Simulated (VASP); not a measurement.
OSZICAR of a VASP run for the elastic constants of Si (diamond) by finite differences (IBRION = 6). The steps shown are cells with a displaced atom or a small strain:

**OSZICAR**
```
...
       N       E                     dE             d eps       ncg     rms          rms(c)
DAV:   1    -0.108456377498E+02   -0.38740E-02   -0.40214E-01  1184   0.344E+00    0.421E-01
DAV:   2    -0.108431466732E+02    0.24911E-02   -0.80771E-03  1248   0.668E-01    0.278E-01
DAV:   3    -0.108415963531E+02    0.15503E-02   -0.38670E-03  1160   0.326E-01    0.931E-02
DAV:   4    -0.108416005519E+02   -0.41989E-05   -0.43491E-05  1328   0.584E-02    0.714E-02
DAV:   5    -0.108416084722E+02   -0.79203E-05   -0.12027E-05  1120   0.267E-02    0.122E-02
DAV:   6    -0.108416074707E+02    0.10015E-05   -0.19498E-07  1328   0.387E-03    0.229E-03
DAV:   7    -0.108416072524E+02    0.21836E-06   -0.78460E-08  1136   0.232E-03    0.342E-04
DAV:   8    -0.108416072425E+02    0.99055E-08   -0.22652E-09   672   0.355E-04
   5 F= -.10841607E+02 E0= -.10841607E+02  d E =-.236612E-11
       N       E                     dE             d eps       ncg     rms          rms(c)
DAV:   1    -0.108461551224E+02   -0.45479E-02   -0.30588E-01  1160   0.299E+00    0.399E-01
DAV:   2    -0.108433682953E+02    0.27868E-02   -0.62418E-03  1272   0.573E-01    0.265E-01
DAV:   3    -0.108417589043E+02    0.16094E-02   -0.38235E-03  1088   0.317E-01    0.871E-02
DAV:   4    -0.108417596579E+02   -0.75361E-06   -0.43066E-05  1304   0.580E-02    0.693E-02
DAV:   5    -0.108417645924E+02   -0.49345E-05   -0.10267E-05  1128   0.233E-02    0.131E-02
DAV:   6    -0.108417636869E+02    0.90552E-06   -0.15009E-07  1312   0.352E-03    0.348E-03
DAV:   7    -0.108417637989E+02   -0.11195E-06   -0.10755E-07  1064   0.263E-03    0.126E-03
DAV:   8    -0.108417637996E+02   -0.67246E-09   -0.29544E-09   560   0.360E-04
   6 F= -.10841764E+02 E0= -.10841764E+02  d E =-.605273E-11
       N       E                     dE             d eps       ncg     rms          rms(c)
DAV:   1    -0.108458379982E+02   -0.40742E-02   -0.29610E-01  1136   0.322E+00    0.437E-01
DAV:   2    -0.108431418959E+02    0.26961E-02   -0.61157E-03  1224   0.564E-01    0.270E-01
DAV:   3    -0.108415955846E+02    0.15463E-02   -0.37935E-03  1176   0.323E-01    0.917E-02
DAV:   4    -0.108416001948E+02   -0.46102E-05   -0.43369E-05  1248   0.578E-02    0.726E-02
DAV:   5    -0.108416084513E+02   -0.82564E-05   -0.13145E-05  1136   0.280E-02    0.146E-02
DAV:   6    -0.108416074307E+02    0.10206E-05   -0.22754E-07  1248   0.404E-03    0.314E-03
DAV:   7    -0.108416072721E+02    0.15859E-06   -0.84082E-08  1072   0.239E-03    0.366E-04
DAV:   8    -0.108416072472E+02    0.24932E-07   -0.25699E-09   560   0.394E-04
   7 F= -.10841607E+02 E0= -.10841607E+02  d E =-.236632E-11
       N       E                     dE             d eps       ncg     rms          rms(c)
DAV:   1    -0.108472875839E+02   -0.56803E-02   -0.22942E-01  2744   0.282E+00    0.319E-01
DAV:   2    -0.108446352105E+02    0.26524E-02   -0.96226E-03  3416   0.759E-01    0.188E-01
DAV:   3    -0.108432318744E+02    0.14033E-02   -0.50500E-03  3168   0.432E-01    0.355E-02
DAV:   4    -0.108432502432E+02   -0.18369E-04   -0.34821E-04  2608   0.147E-01    0.305E-02
DAV:   5    -0.108432437501E+02    0.64932E-05   -0.19134E-05  3792   0.300E-02    0.934E-03
DAV:   6    -0.108432436698E+02    0.80287E-07   -0.16025E-06  3032   0.858E-03    0.393E-03
DAV:   7    -0.108432437248E+02   -0.54964E-07   -0.25559E-07  3080   0.387E-03
   8 F= -.10843244E+02 E0= -.10843244E+02  d E =-.374261E-16
       N       E                     dE             d eps       ncg     rms          rms(c)
DAV:   1    -0.108560810062E+02   -0.12837E-01   -0.33935E-01  3024   0.319E+00    0.483E-01
DAV:   2    -0.108469575271E+02    0.91235E-02   -0.20238E-02  3096   0.107E+00    0.235E-01
DAV:   3    -0.108431748159E+02    0.37827E-02   -0.16648E-02  3272   0.795E-01    0.541E-02
DAV:   4    -0.108432486937E+02   -0.73878E-04   -0.12397E-03  2568   0.283E-01    0.356E-02
DAV:   5    -0.108432458125E+02    0.28812E-05   -0.50148E-05  3672   0.513E-02    0.110E-02
DAV:   6    -0.108432432955E+02    0.25169E-05   -0.11158E-05  3000   0.216E-02    0.496E-03
DAV:   7    -0.108432437974E+02   -0.50184E-06   -0.18139E-06  3248   0.973E-03    0.113E-03
DAV:   8    -0.108432437781E+02    0.19230E-07   -0.69469E-08  1728   0.199E-03
   9 F= -.10843244E+02 E0= -.10843244E+02  d E =-.374093E-16
       N       E                     dE             d eps       ncg     rms          rms(c)
DAV:   1    -0.108495499265E+02   -0.63061E-02   -0.28730E-01  3096   0.287E+00    0.295E-01
DAV:   2    -0.108459222629E+02    0.36277E-02   -0.11518E-02  3144   0.822E-01    0.158E-01
DAV:   3    -0.108433357912E+02    0.25865E-02   -0.78438E-03  3488   0.545E-01    0.396E-02
DAV:   4    -0.108432930788E+02    0.42712E-04   -0.58395E-04  2688   0.184E-01    0.249E-02
DAV:   5    -0.108432328357E+02    0.60243E-04   -0.19858E-04  3576   0.884E-02    0.400E-03
DAV:   6    -0.108432378472E+02   -0.50115E-05   -0.17298E-05  2664   0.319E-02    0.349E-03
DAV:   7    -0.108432438039E+02   -0.59567E-05   -0.72989E-07  3976   0.609E-03    0.125E-03
DAV:   8    -0.108432436122E+02    0.19173E-06   -0.54956E-08  1632   0.178E-03    0.623E-04
DAV:   9    -0.108432437806E+02   -0.16841E-06   -0.72865E-09  1616   0.693E-04    0.633E-05
DAV:  10    -0.108432437745E+02    0.61068E-08   -0.76520E-10  1416   0.249E-04
  10 F= -.10843244E+02 E0= -.10843244E+02  d E =-.376859E-16
       N       E                     dE             d eps       ncg     rms          rms(c)
DAV:   1    -0.108562226874E+02   -0.12979E-01   -0.32271E-01  3240   0.318E+00    0.485E-01
DAV:   2    -0.108469251448E+02    0.92975E-02   -0.19561E-02  3112   0.104E+00    0.234E-01
DAV:   3    -0.108431671334E+02    0.37580E-02   -0.16383E-02  3192   0.789E-01    0.531E-02
DAV:   4    -0.108432489644E+02   -0.81831E-04   -0.12689E-03  2640   0.282E-01    0.352E-02
DAV:   5    -0.108432451095E+02    0.38548E-05   -0.48188E-05  3832   0.500E-02    0.105E-02
DAV:   6    -0.108432433231E+02    0.17865E-05   -0.81257E-06  2952   0.185E-02    0.519E-03
DAV:   7    -0.108432438003E+02   -0.47720E-06   -0.16150E-06  3176   0.918E-03    0.155E-03
DAV:   8    -0.108432437816E+02    0.18610E-07   -0.73807E-08  1832   0.206E-03
  11 F= -.10843244E+02 E0= -.10843244E+02  d E =-.374496E-16
       N       E                     dE             d eps       ncg     rms          rms(c)
DAV:   1    -0.108497305725E+02   -0.64868E-02   -0.24098E-01  3336   0.276E+00    0.296E-01
DAV:   2    -0.108460402898E+02    0.36903E-02   -0.98799E-03  3160   0.771E-01    0.158E-01
DAV:   3    -0.108434125833E+02    0.26277E-02   -0.72429E-03  3424   0.553E-01    0.392E-02
DAV:   4    -0.108433429739E+02    0.69609E-04   -0.61319E-04  2680   0.185E-01    0.244E-02
DAV:   5    -0.108432462016E+02    0.96772E-04   -0.17988E-04  3600   0.826E-02    0.373E-03
DAV:   6    -0.108432463248E+02   -0.12323E-06   -0.14624E-05  2664   0.297E-02    0.289E-03
DAV:   7    -0.108432437878E+02    0.25371E-05   -0.56497E-07  3952   0.542E-03    0.660E-04
DAV:   8    -0.108432437975E+02   -0.97521E-08   -0.23481E-08  1624   0.127E-03
  12 F= -.10843244E+02 E0= -.10843244E+02  d E =-.375915E-16
       N       E                     dE             d eps       ncg     rms          rms(c)
DAV:   1    -0.108563118406E+02   -0.13068E-01   -0.30260E-01  3352   0.309E+00    0.483E-01
DAV:   2    -0.108469120137E+02    0.93998E-02   -0.18982E-02  3208   0.103E+00    0.233E-01
DAV:   3    -0.108431693159E+02    0.37427E-02   -0.16229E-02  3192   0.785E-01    0.516E-02
DAV:   4    -0.108432487113E+02   -0.79395E-04   -0.12332E-03  2624   0.278E-01    0.352E-02
DAV:   5    -0.108432449138E+02    0.37975E-05   -0.48465E-05  3736   0.500E-02    0.104E-02
DAV:   6    -0.108432433547E+02    0.15591E-05   -0.72215E-06  3000   0.175E-02    0.487E-03
DAV:   7    -0.108432437863E+02   -0.43155E-06   -0.13298E-06  3136   0.844E-03    0.118E-03
DAV:   8    -0.108432437786E+02    0.76381E-08   -0.37838E-08  1752   0.154E-03
  13 F= -.10843244E+02 E0= -.10843244E+02  d E =-.375086E-16
       N       E                     dE             d eps       ncg     rms          rms(c)
DAV:   1    -0.108488558051E+02   -0.56120E-02   -0.14923E-01  2056   0.233E+00    0.174E-01
DAV:   2    -0.108469977812E+02    0.18580E-02   -0.55261E-03  2112   0.593E-01    0.112E-01
DAV:   3    -0.108445821391E+02    0.24156E-02   -0.53100E-03  2072   0.459E-01    0.132E-02
DAV:   4    -0.108446227254E+02   -0.40586E-04   -0.49322E-04  1640   0.169E-01    0.874E-03
DAV:   5    -0.108446219370E+02    0.78849E-06   -0.12901E-05  2600   0.276E-02    0.160E-03
DAV:   6    -0.108446220587E+02   -0.12173E-06   -0.73220E-07  1752   0.698E-03    0.784E-04
DAV:   7    -0.108446226227E+02   -0.56404E-06   -0.30575E-08  1240   0.134E-03    0.316E-04
DAV:   8    -0.108446227732E+02   -0.15044E-06   -0.18116E-08   984   0.912E-04    0.515E-05
DAV:   9    -0.108446228351E+02   -0.61933E-07   -0.28778E-09  1056   0.476E-04
  14 F= -.10844623E+02 E0= -.10844623E+02  d E =-.181984E-10
       N       E                     dE             d eps       ncg     rms          rms(c)
DAV:   1    -0.108441934696E+02    0.42930E-03   -0.15176E-01  1552   0.241E+00    0.145E-01
DAV:   2    -0.108446627535E+02   -0.46928E-03   -0.50808E-03  2560   0.605E-01    0.761E-02
DAV:   3    -0.108446246189E+02    0.38135E-04   -0.13706E-04  1720   0.789E-02    0.132E-02
DAV:   4    -0.108446237133E+02    0.90557E-06   -0.18550E-05  2360   0.321E-02    0.349E-03
DAV:   5    -0.108446228204E+02    0.89295E-06   -0.35794E-06  1936   0.119E-02    0.790E-04
DAV:   6    -0.108446228430E+02   -0.22617E-07   -0.42783E-07  1976   0.463E-03
  15 F= -.10844623E+02 E0= -.10844623E+02  d E =-.182928E-10
```

Problem. Which electronic solver shows in the log?

Solution. It is blocked Davidson (ALGO = Normal, or the opening steps of other solvers). The INCAR had ALGO = Normal.

Problem. Can the final energy be trusted as converged?

Solution. Self-consistency was reached, but the final energy is that of a distorted cell, not of the relaxed crystal. It stopped with EDIFF = 1E-7, NELM = 100 (PBE GGA, plane waves, VASP's PBE PAW potentials (set 64)).

The compound is Si in the diamond structure. It was relaxed first.
